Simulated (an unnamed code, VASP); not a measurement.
# Cross-check of Ta45Te (Te/Ta(100)) between VASP and the unnamed code

Aim: how closely do two programs agree when they are given the same cell, functional and k mesh? Of the first pair: The structure shown is the start of the unnamed-code relaxation below; VASP solves that cell, so the two are compared at the walk's first step.

Method: plane waves, with VASP 6.6.1 beside it; RPBE, in the unnamed code.

**1. Starting point**

The cell holds 46 atoms: 45 Ta and 1 Te. Cell: a = 9.930 Å, b = 9.930 Å, c = 26.758 Å, α = 90.0°, β = 90.0°, γ = 90.0°. Vacuum lies along c.

**2. The unnamed code: relaxation, RPBE**

The unnamed code runs on its default PAW (the set named soft_2) files.

The two programs are compared at the cell with which this relaxation starts, whose forces are those of its first step.

Input file input.yaml:

```yaml
crystal:
  lattice:
    - [9.93, 0.0, 0.0]
    - [0.0, 9.93, 0.0]
    - [0.0, 0.0, 26.7582090927]
  atoms:
    - { symbol: Ta, position: [0.0, 0.0, 0.3363453798] }
    - { symbol: Ta, position: [0.1666666667, 0.1666666667, 0.398195558] }
    - { symbol: Ta, position: [0.0, 0.0, 0.4614032485] }
    - { symbol: Ta, position: [0.1666666667, 0.1666666667, 0.5252729706] }
    - { symbol: Ta, position: [0.0, 0.0, 0.5802503262] }
    - { symbol: Ta, position: [0.0, 0.3333333333, 0.3363453798] }
    - { symbol: Ta, position: [0.1666666667, 0.5, 0.398195558] }
    - { symbol: Ta, position: [0.0, 0.3333333333, 0.4614032485] }
    - { symbol: Ta, position: [0.1666666667, 0.5, 0.5252729706] }
    - { symbol: Ta, position: [0.0, 0.3333333333, 0.5802503262] }
    - { symbol: Ta, position: [0.0, 0.6666666667, 0.3363453798] }
    - { symbol: Ta, position: [0.1666666667, 0.8333333333, 0.398195558] }
    - { symbol: Ta, position: [0.0, 0.6666666667, 0.4614032485] }
    - { symbol: Ta, position: [0.1666666667, 0.8333333333, 0.5252729706] }
    - { symbol: Ta, position: [0.0, 0.6666666667, 0.5802503262] }
    - { symbol: Ta, position: [0.3333333333, 0.0, 0.3363453798] }
    - { symbol: Ta, position: [0.5, 0.1666666667, 0.398195558] }
    - { symbol: Ta, position: [0.3333333333, 0.0, 0.4614032485] }
    - { symbol: Ta, position: [0.5, 0.1666666667, 0.5252729706] }
    - { symbol: Ta, position: [0.3333333333, 0.0, 0.5802503262] }
    - { symbol: Ta, position: [0.3333333333, 0.3333333333, 0.3363453798] }
    - { symbol: Ta, position: [0.5, 0.5, 0.398195558] }
    - { symbol: Ta, position: [0.3333333333, 0.3333333333, 0.4614032485] }
    - { symbol: Ta, position: [0.5, 0.5, 0.5252729706] }
    - { symbol: Ta, position: [0.3333333333, 0.3333333333, 0.5802503262] }
    - { symbol: Ta, position: [0.3333333333, 0.6666666667, 0.3363453798] }
    - { symbol: Ta, position: [0.5, 0.8333333333, 0.398195558] }
    - { symbol: Ta, position: [0.3333333333, 0.6666666667, 0.4614032485] }
    - { symbol: Ta, position: [0.5, 0.8333333333, 0.5252729706] }
    - { symbol: Ta, position: [0.3333333333, 0.6666666667, 0.5802503262] }
    - { symbol: Ta, position: [0.6666666667, 0.0, 0.3363453798] }
    - { symbol: Ta, position: [0.8333333333, 0.1666666667, 0.398195558] }
    - { symbol: Ta, position: [0.6666666667, 0.0, 0.4614032485] }
    - { symbol: Ta, position: [0.8333333333, 0.1666666667, 0.5252729706] }
    - { symbol: Ta, position: [0.6666666667, 0.0, 0.5802503262] }
    - { symbol: Ta, position: [0.6666666667, 0.3333333333, 0.3363453798] }
    - { symbol: Ta, position: [0.8333333333, 0.5, 0.398195558] }
    - { symbol: Ta, position: [0.6666666667, 0.3333333333, 0.4614032485] }
    - { symbol: Ta, position: [0.8333333333, 0.5, 0.5252729706] }
    - { symbol: Ta, position: [0.6666666667, 0.3333333333, 0.5802503262] }
    - { symbol: Ta, position: [0.6666666667, 0.6666666667, 0.3363453798] }
    - { symbol: Ta, position: [0.8333333333, 0.8333333333, 0.398195558] }
    - { symbol: Ta, position: [0.6666666667, 0.6666666667, 0.4614032485] }
    - { symbol: Ta, position: [0.8333333333, 0.8333333333, 0.5252729706] }
    - { symbol: Ta, position: [0.6666666667, 0.6666666667, 0.5802503262] }
    - { symbol: Te, position: [0.1666666667, 0.1666666667, 0.6636546202] }
kpoints:
  mp_grid: { grid: [3, 3, 1] }
hamiltonian:
  xc: rpbe
scf:
  occupations: { method: fermi_dirac, width: 0.1 }
  convergence: { dr2_threshold: 1.0e-08 }
efield:
  axis: 3
  dipole_correction: true
  ramp_position: 0.97
  ramp_width: 0.06
relax:
  f_tol: 0.02
  max_steps: 60
  constraints:
    - { sites: [0, 1, 5, 6, 10, 11, 15, 16, 20, 21, 25, 26, 30, 31, 35, 36, 40, 41] }
output:
  bader: true
  write_potential: true
  write_density: true
  volumetric_format: npy
```

On the command line:

```sh
> dft run input.yaml --threads 4 --pin off --max-ram 12288MiB --backend cpu --events-out ev --progress --plain --runs-dir out
```

Numbers of over 12 decimals in the logs are rounded to 6 here.

The program printed:

```text
Engine: dft, aarch64-unknown-linux-gnu
Pseudopotentials: kind: paw
Pseudopotential: Ta, paw, valence charge 13, recommended cutoff 420 eV (normal), Ta.paw
Pseudopotential: Te, paw, valence charge 16, recommended cutoff 420 eV (normal), Te.paw
Functional definition: RPBE
  parameter kappa = 0.804
  parameter beta = 0.066725
  exchange = rpbe_x(kappa = kappa, mu = beta*pi^2/3)
  correlation = pbe_c(beta = beta)
Crystal: 46 atoms, lattice volume = 2638.491 Å³
Basis set: ecut = 420 eV, 51629 PW (Γ), exchange–correlation on 144×144×360 points (8 copies of the dense FFT grid, shifted against one another)
Bands: 361, of which v1, the nominal top of the filled ones, is band 301 counted from 1 (300 counted from 0)
Symmetry: 8 space group operations
Space group: P4mm (ITA 99), of the structure as read, at distance tolerance 1.4e-4 Å
k-points: 3 of 9
Non-local potential: Ta, projectors of the file, l = 0: 3, l = 1: 2, l = 2: 2, l = 3: 1
Non-local potential: Te, projectors of the file, l = 0: 2, l = 1: 2, l = 2: 2, l = 3: 2
PAW form: soft (Blöchl's): semilocal exchange-correlation on the pseudo side does not see the compensation charge
PAW frozen core: Ta, regenerated for the run's functional, and the local potential with it (the file was generated under x = pbe(κ = 0.804, μ = 0.219515), c = pbe(β = 0.066725))
PAW frozen core: Te, regenerated for the run's functional, and the local potential with it (the file was generated under x = pbe(κ = 0.804, μ = 0.219515), c = pbe(β = 0.066725))
PAW one-centre angular grid: Ta, 590 points (default); XC on 64 Gauss nodes
PAW one-centre angular grid: Te, 590 points (default); XC on 64 Gauss nodes
Initial density: superposition of atomic densities (neutral atoms: chi_scale 0, normalization atom), corrected by the library's trained network
Initial wavefunctions: pseudopotential atomic-orbital guess
Functional: x = rpbe, c = pbe(β = 0.066725)
SCF iter   1: F=—  HF=-454478.933909 eV  |F-HF|=—  |Δ(HF+E_count)|=         —  Δρ=7.69e-3  dr2=2.27e1  ethr=1.77e-3  p=-0.153 e·Å  D=-1.05e-2 V/Å  ΔV_dip=0.28 eV  dr2_dipole=3.99e-1  V_vac-E_F(+/−)=4.23/3.95 eV  ⟨swp⟩=11.7  Hψ=5381  notcnv=0
efield: sawtooth ramp at fractional position 0.9700 (set: `efield.ramp_position`, or a place that a band, a saddle search or an elastic batch's reference lends), width 0.0600; the density the first Hamiltonian is built on has a dipole p = -0.153 e·Å; the dipole correction subtracts the counter field D = -1.05e-2 V/Å, which shifts the + side's vacuum level by +0.28 eV against the − side's; the planar-averaged density in the ramp window peaks in size at 3.3e-5 e/Å³
preconditioner: auto → LDOS  [metal: Δε(μ)=0.027 eV  Ē_g=3.531 eV  σ=0.100 eV  W_gap=0.07  n_scr=446 (ndim 8)  ℏωp=11.0 eV  f_vac=0.590  D(μ)=40.04/eV (n_scr^D=202)  β→1.0]
SCF iter   2: F=—  HF=-454478.504161 eV  |F-HF|=—  |Δ(HF+E_count)|=   4.30e-1  Δρ=6.11e-3  dr2=1.34e1  ethr=1.77e-3  p=0.007 e·Å  D=4.87e-4 V/Å  ΔV_dip=-0.01 eV  dr2_dipole=4.35e-1  V_vac-E_F(+/−)=3.74/3.75 eV  ⟨swp⟩=4.3  Hψ=1850  notcnv=0
SCF iter   3: F=—  HF=-454478.013911 eV  |F-HF|=—  |Δ(HF+E_count)|=   4.90e-1  Δρ=9.15e-4  dr2=1.68e-1  ethr=1.77e-3  p=-0.092 e·Å  D=-6.33e-3 V/Å  ΔV_dip=0.17 eV  dr2_dipole=2.46e-2  V_vac-E_F(+/−)=3.98/3.81 eV  ⟨swp⟩=3.0  Hψ=1426  notcnv=0
SCF iter   4: F=—  HF=-454477.996269 eV  |F-HF|=—  |Δ(HF+E_count)|=   1.76e-2  Δρ=2.89e-4  dr2=6.02e-3  ethr=2.80e-5  p=-0.070 e·Å  D=-4.77e-3 V/Å  ΔV_dip=0.13 eV  dr2_dipole=9.25e-4  V_vac-E_F(+/−)=3.95/3.82 eV  ⟨swp⟩=2.3  Hψ=1446  notcnv=0
SCF iter   5: F=—  HF=-454477.996573 eV  |F-HF|=—  |Δ(HF+E_count)|=   3.04e-4  Δρ=9.19e-5  dr2=1.17e-3  ethr=1.00e-6  p=-0.068 e·Å  D=-4.65e-3 V/Å  ΔV_dip=0.12 eV  dr2_dipole=1.19e-5  V_vac-E_F(+/−)=3.95/3.82 eV  ⟨swp⟩=2.7  Hψ=1906  notcnv=0
SCF iter   6: F=—  HF=-454477.996770 eV  |F-HF|=—  |Δ(HF+E_count)|=   1.97e-4  Δρ=3.49e-5  dr2=1.49e-4  ethr=1.95e-7  p=-0.064 e·Å  D=-4.36e-3 V/Å  ΔV_dip=0.12 eV  dr2_dipole=8.63e-6  V_vac-E_F(+/−)=3.95/3.83 eV  ⟨swp⟩=2.0  Hψ=1434  notcnv=0
SCF iter   7: F=—  HF=-454477.996795 eV  |F-HF|=—  |Δ(HF+E_count)|=   2.52e-5  Δρ=9.56e-6  dr2=7.04e-6  ethr=2.48e-8  p=-0.062 e·Å  D=-4.25e-3 V/Å  ΔV_dip=0.11 eV  dr2_dipole=8.89e-7  V_vac-E_F(+/−)=3.95/3.84 eV  ⟨swp⟩=2.7  Hψ=1544  notcnv=0
SCF iter   8: F=—  HF=-454477.997623 eV  |F-HF|=—  |Δ(HF+E_count)|=   8.28e-4  Δρ=4.22e-6  dr2=1.66e-6  ethr=1.17e-9  p=-0.061 e·Å  D=-4.20e-3 V/Å  ΔV_dip=0.11 eV  dr2_dipole=2.82e-7  V_vac-E_F(+/−)=3.95/3.84 eV  ⟨swp⟩=3.0  Hψ=2089  notcnv=0
SCF iter   9: F=—  HF=-454477.997624 eV  |F-HF|=—  |Δ(HF+E_count)|=   5.75e-7  Δρ=1.47e-6  dr2=1.31e-7  ethr=2.76e-10  p=-0.061 e·Å  D=-4.18e-3 V/Å  ΔV_dip=0.11 eV  dr2_dipole=2.09e-9  V_vac-E_F(+/−)=3.95/3.84 eV  ⟨swp⟩=2.3  Hψ=1766  notcnv=0
[...]
--- Relaxed structure (8 steps of the walk, 7 accepted, 0 SCFs on fresh bases) ---
  F+E_penalty+E_count = -454478.59565347 eV   max|allowed force component| = 3.760e-3 eV/Å
  atoms:
    - { symbol: Ta, position: [1.666665959832375e-11, 1.666665959832375e-11, 0.336345] }
    - { symbol: Ta, position: [0.166667, 0.166667, 0.398196] }
    - { symbol: Ta, position: [0.00110859, 0.00110859, 0.461818] }
    - { symbol: Ta, position: [0.166667, 0.166667, 0.526692] }
    - { symbol: Ta, position: [-0.00695649, -0.00695649, 0.582054] }
    - { symbol: Ta, position: [1.666665959832375e-11, 0.333333, 0.336345] }
    - { symbol: Ta, position: [0.166667, 0.500000, 0.398196] }
    - { symbol: Ta, position: [0.00110859, 0.332225, 0.461818] }
    - { symbol: Ta, position: [0.166667, 0.499967, 0.525872] }
    - { symbol: Ta, position: [-0.00695649, 0.340290, 0.582054] }
    - { symbol: Ta, position: [1.666665959832375e-11, 0.666667, 0.336345] }
    - { symbol: Ta, position: [0.166667, 0.833333, 0.398196] }
    - { symbol: Ta, position: [0.000756234, 0.666667, 0.461161] }
    - { symbol: Ta, position: [0.166667, 0.833366, 0.525872] }
    - { symbol: Ta, position: [-0.00229719, 0.666667, 0.580064] }
    - { symbol: Ta, position: [0.333333, 1.666665959832375e-11, 0.336345] }
    - { symbol: Ta, position: [0.500000, 0.166667, 0.398196] }
    - { symbol: Ta, position: [0.332225, 0.00110859, 0.461818] }
    - { symbol: Ta, position: [0.499967, 0.166667, 0.525872] }
    - { symbol: Ta, position: [0.340290, -0.00695649, 0.582054] }
    - { symbol: Ta, position: [0.333333, 0.333333, 0.336345] }
    - { symbol: Ta, position: [0.500000, 0.500000, 0.398196] }
    - { symbol: Ta, position: [0.332225, 0.332225, 0.461818] }
    - { symbol: Ta, position: [0.501042, 0.501042, 0.523966] }
[...]
- { symbol: Ta, position: [0.666667, 0.332577, 0.461161] }
    - { symbol: Ta, position: [0.832291, 0.501042, 0.523966] }
    - { symbol: Ta, position: [0.666667, 0.335631, 0.580064] }
    - { symbol: Ta, position: [0.666667, 0.666667, 0.336345] }
    - { symbol: Ta, position: [0.833333, 0.833333, 0.398196] }
    - { symbol: Ta, position: [0.666667, 0.666667, 0.460878] }
    - { symbol: Ta, position: [0.832291, 0.832291, 0.523966] }
    - { symbol: Ta, position: [0.666667, 0.666667, 0.579462] }
    - { symbol: Te, position: [0.166667, 0.166667, 0.643408] }
--- Bader charges: 46 sites ---
  site symbol  charge [e]  shift [e]
     0     Ta     -0.1366     0.0000
     1     Ta      0.0714     0.0000
     2     Ta      0.1604     0.0000
     3     Ta      0.2221     0.0000
     4     Ta      0.0575     0.0000
     5     Ta     -0.1366     0.0000
     6     Ta      0.0640     0.0000
     7     Ta      0.1604     0.0000
     8     Ta      0.0522     0.0000
     9     Ta      0.0575     0.0000
    10     Ta     -0.1380     0.0000
    11     Ta      0.0640     0.0000
    12     Ta      0.1468     0.0000
    13     Ta      0.0523     0.0000
    14     Ta     -0.1137     0.0000
    15     Ta     -0.1366     0.0000
    16     Ta      0.0641     0.0000
    17     Ta      0.1604     0.0000
    18     Ta      0.0523     0.0000
    19     Ta      0.0575     0.0000
    20     Ta     -0.1366     0.0000
    21     Ta      0.0737     0.0000
    22     Ta      0.1604     0.0000
    23     Ta      0.0116     0.0000
[...]
38     Ta      0.0116     0.0000
    39     Ta     -0.1138     0.0000
    40     Ta     -0.1479     0.0000
    41     Ta      0.0736     0.0000
    42     Ta      0.1586     0.0000
    43     Ta      0.0117     0.0000
    44     Ta     -0.1203     0.0000
    45     Te     -0.8962     0.0001
  estimated error of the sums over rays = 9.3e-4 e
```

Wall time 19 min (4 threads of Arm Neoverse V2, shared host); peak memory 8.7 GiB.

**3. VASP: single point, RPBE, start cell, pair 1**

The same cell, functional, mesh and smearing now go to VASP, with its own data sets.

Lines of VASP's logs that name or quote its potential files are left out.

Input file INCAR:

```
SYSTEM = Ta45Te
PREC = Accurate
ENCUT = 400
EDIFF = 1E-06
NELM = 120
ISMEAR = -1
SIGMA = 0.1
LREAL = Auto
ALGO = Normal
GGA = RP
NBANDS = 296
LASPH = .TRUE.
LORBIT = 11
LWAVE = .FALSE.
LCHARG = .FALSE.
ISIF = 2
LDIPOL = .TRUE.
IDIPOL = 3
DIPOL = 0.5 0.5 0.464
LVHAR = .TRUE.
GGA_COMPAT = .FALSE.
NELMDL = -8
KPAR = 2
```

Input file POSCAR:

```
Ta45Te
1.0
    9.9300000000      0.0000000000      0.0000000000
    0.0000000000      9.9300000000      0.0000000000
    0.0000000000      0.0000000000     26.7582090927
Ta Te
45 1
Direct
    0.0000000000      0.0000000000      0.3363453798
    0.1666666667      0.1666666667      0.3981955580
    0.0000000000      0.0000000000      0.4614032635
    0.1666666667      0.1666666667      0.5252729714
    0.0000000000      0.0000000000      0.5802503428
    0.0000000000      0.3333333333      0.3363453798
    0.1666666667      0.5000000000      0.3981955580
    0.0000000000      0.3333333333      0.4614032635
    0.1666666667      0.5000000000      0.5252729714
    0.0000000000      0.3333333333      0.5802503428
    0.0000000000      0.6666666667      0.3363453798
    0.1666666667      0.8333333333      0.3981955580
    0.0000000000      0.6666666667      0.4614032635
    0.1666666667      0.8333333333      0.5252729714
    0.0000000000      0.6666666667      0.5802503428
    0.3333333333      0.0000000000      0.3363453798
    0.5000000000      0.1666666667      0.3981955580
    0.3333333333      0.0000000000      0.4614032635
    0.5000000000      0.1666666667      0.5252729714
    0.3333333333      0.0000000000      0.5802503428
    0.3333333333      0.3333333333      0.3363453798
    0.5000000000      0.5000000000      0.3981955580
    0.3333333333      0.3333333333      0.4614032635
    0.5000000000      0.5000000000      0.5252729714
    0.3333333333      0.3333333333      0.5802503428
    0.3333333333      0.6666666667      0.3363453798
    0.5000000000      0.8333333333      0.3981955580
    0.3333333333      0.6666666667      0.4614032635
    0.5000000000      0.8333333333      0.5252729714
    0.3333333333      0.6666666667      0.5802503428
    0.6666666667      0.0000000000      0.3363453798
    0.8333333333      0.1666666667      0.3981955580
    0.6666666667      0.0000000000      0.4614032635
    0.8333333333      0.1666666667      0.5252729714
    0.6666666667      0.0000000000      0.5802503428
    0.6666666667      0.3333333333      0.3363453798
    0.8333333333      0.5000000000      0.3981955580
    0.6666666667      0.3333333333      0.4614032635
    0.8333333333      0.5000000000      0.5252729714
    0.6666666667      0.3333333333      0.5802503428
    0.6666666667      0.6666666667      0.3363453798
    0.8333333333      0.8333333333      0.3981955580
    0.6666666667      0.6666666667      0.4614032635
    0.8333333333      0.8333333333      0.5252729714
    0.6666666667      0.6666666667      0.5802503428
    0.1666666667      0.1666666667      0.6636546167
```

Input file KPOINTS:

```
Automatic mesh
0
Gamma
3 3 1
0 0 0
```

Potentials, in the order of the species: Ta_pv and Te (PBE family, release 64).

On the command line:

```sh
> mpirun -np 8 vasp_std
```

The program printed:

```text
[banner, memory and clock lines left out]
running    8 mpi-ranks, on    1 nodes
[...]
|                                                                             |
|           W    W    AA    RRRRR   N    N  II  N    N   GGGG   !!!           |
|           W    W   A  A   R    R  NN   N  II  NN   N  G    G  !!!           |
|           W    W  A    A  R    R  N N  N  II  N N  N  G       !!!           |
|           W WW W  AAAAAA  RRRRR   N  N N  II  N  N N  G  GGG   !            |
|           WW  WW  A    A  R   R   N   NN  II  N   NN  G    G                |
|           W    W  A    A  R    R  N    N  II  N    N   GGGG   !!!           |
|                                                                             |
|     For optimal performance we recommend to set                             |
|       NCORE = 2 up to number-of-cores-per-socket                            |
|     NCORE specifies how many cores store one orbital (NPAR=cpu/NCORE).      |
|     This setting can greatly improve the performance of VASP for DFT.       |
[...]
|                                                                             |
|     You enforced a specific xc type in the INCAR file but a different       |
|     [... a line on the potential file left out ...]
|     I HOPE YOU KNOW WHAT YOU ARE DOING!                                     |
|                                                                             |

 LDA part: xc-table for (Slater+PW92), standard interpolation
 POSCAR, INCAR and KPOINTS ok, starting setup
[...]
entering main loop
       N       E                     dE             d eps       ncg     rms          rms(c)
DAV:   1     0.373887180209E+04    0.37389E+04   -0.25047E+05  2256   0.119E+03
DAV:   2    -0.297499572940E+03   -0.40364E+04   -0.39495E+04  2032   0.348E+02
DAV:   3    -0.524353023150E+03   -0.22685E+03   -0.21666E+03  2200   0.673E+01
DAV:   4    -0.539302439158E+03   -0.14949E+02   -0.14526E+02  2368   0.133E+01
[...]
DAV:  36    -0.485072220249E+03   -0.36254E-05   -0.20345E-07  1160   0.722E-04    0.691E-04
DAV:  37    -0.485072223192E+03   -0.29429E-05   -0.36329E-07  1168   0.809E-04    0.288E-04
DAV:  38    -0.485072223857E+03   -0.66497E-06   -0.75755E-08  1064   0.390E-04
   1 F= -.48507222E+03 E0= -.48433146E+03  d E =-.148153E+01
```

Parts of OUTCAR (step 3):

```text
  Total      -21.2921206    -21.2921206    -20.4897060     -0.0000000     -0.0000000      0.0000000
  in kB      -12.9292686    -12.9292686    -12.4420164     -0.0000000     -0.0000000      0.0000000
  external PRESSURE =     -12.7668512 kB  Pullay stress =       0.0000000 kB

 POSITION                                       TOTAL-FORCE (eV/Angst)
 -----------------------------------------------------------------------------------
      0.00000      0.00000      9.00000        -0.003978     -0.003978      1.146829
      1.65500      1.65500     10.65500        -0.000000     -0.000000     -1.163750
      0.00000      0.00000     12.34633         0.009812      0.009812      0.064825
      1.65500      1.65500     14.05536         0.000000     -0.000000     -0.404247
      0.00000      0.00000     15.52646         0.174844      0.174844      0.755125
      0.00000      3.31000      9.00000        -0.003978      0.003978      1.146829
      1.65500      4.96500     10.65500        -0.000000      0.003009     -1.165170
      0.00000      3.31000     12.34633         0.009812     -0.009812      0.064825
      1.65500      4.96500     14.05536         0.000000      0.061610     -0.047770
      0.00000      3.31000     15.52646         0.174844     -0.174844      0.755125
      0.00000      6.62000      9.00000        -0.000576     -0.000000      1.161603
      1.65500      8.27500     10.65500        -0.000000     -0.003009     -1.165170
      0.00000      6.62000     12.34633        -0.042051     -0.000000     -0.027016
      1.65500      8.27500     14.05536         0.000000     -0.061610     -0.047770
[...]
-----------------------------------------------------------------------------------
    total drift:                                0.000006      0.000006      0.016388

  FREE ENERGIE OF THE ION-ELECTRON SYSTEM (eV)
  ---------------------------------------------------
  free  energy   TOTEN  =      -485.0722238573 eV

  energy  without entropy=     -483.5906912417  energy(sigma->0) =     -484.33145755

[... 2 further parts left out ...]
[key lines of the parts left out:]
E-fermi :  -0.6127
```

**4. Comparison**

Known differences besides the potentials themselves: the data sets hold 601 valence electrons in the unnamed code (on its default PAW (the set named soft_2) files) and 501 in VASP; the cutoff is 420 eV in the unnamed code and 400 eV in VASP (PREC = Accurate, projectors in real space); the unnamed code makes its cores anew for this functional, VASP keeps those of its PBE data sets. Total energies have different zeros and are not compared.

Forces on 7 of the 46 atoms, those with the largest forces and the largest differences (eV/Å; atoms numbered as in POSCAR):

| atom | unnamed code x, y, z | VASP x, y, z |
| --- | --- | --- |
| Ta2 | 0.000, 0.000, -1.156 | 0.000, 0.000, -1.164 |
| Ta7 | 0.000, 0.003, -1.158 | 0.000, 0.003, -1.165 |
| Ta12 | 0.000, -0.003, -1.158 | 0.000, -0.003, -1.165 |
| Ta17 | 0.003, 0.000, -1.158 | 0.003, 0.000, -1.165 |
| Ta31 | 0.000, 0.000, 1.160 | 0.000, -0.001, 1.162 |
| Ta32 | -0.003, 0.000, -1.158 | -0.003, 0.000, -1.165 |
| Te46 | 0.000, 0.000, -1.751 | 0.000, 0.000, -1.739 |

The forces differ by 2.6 meV/Å r.m.s., which is 0.6 % of the r.m.s. force of 0.467 eV/Å (both taken over all components). Where the cell holds vacuum, a pressure given here is an average over it and none of the material.

[end of part 1 of 2]

[Lines on the potential files, build, host, timing and source positions are cut from VASP's logs without a mark.]

[Logs are printed without paths, hosts, clocks, repeated set-up lines and the standing remarks that a program may print on its own settings, such as how far it seeks lower states.]

[Hosts, paths, dates, database ids (printed as entryN), source tags and the programs' standing remarks are cut or masked in the printed files.]

[VASP runs that did not converge can be left out without a line of their own.]
